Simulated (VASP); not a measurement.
Calculation: PBEsol GGA, VASP's PBE PAW potentials (set 64) (plane waves; VASP).

VASP input:

File KPOINTS:
```
Automatic mesh
0
Gamma
10 10 5
0 0 0
```

INCAR:
```
SYSTEM = TiS2
PREC = Accurate
ENCUT = 530
EDIFF = 1E-7
NELM = 100
ALGO = Normal
LREAL = .FALSE.
LASPH = .TRUE.
ISMEAR = 1
SIGMA = 0.1
GGA = PS
LMAXMIX = 4
LWAVE = .FALSE.
LCHARG = .FALSE.
IBRION = 6
ISIF = 3
NFREE = 2
POTIM = 0.015
NSW = 1
```

### POSCAR
```
TiS2
1
    1.6723090741    -2.8965246339     0.0000000000
    1.6723090741     2.8965246339    -0.0000000000
    0.0000000000    -0.0000000000     5.6073150330
Ti S
1 2
Direct
  0.0000000000   0.0000000000   0.0000000000
  0.3333330000   0.6666670000   0.2550310668
  0.6666670000   0.3333330000   0.7449689332
```

POTCAR, in this order: Ti_sv S (PBE.64 set). Program: vasp_std.

The resulting files:

VASP stops with an error: RE_READ_KPOINTS: the new IBZ does not contain all k-points of the original IBZ. ... try setting KBLOWUP=.FALSE. ... as a last resort: switch off symmetry ----> I REFUSE TO CONTINUE WITH THIS SICK JOB ... BYE!!! <----

Without a dispersion term in the relaxation, distances and binding between the weakly bound layers, chains or molecules are unreliable, and so is what depends on them.

The compound is TiS2 in the 1T layered structure. It was relaxed first, which changed the volume by -5 %.
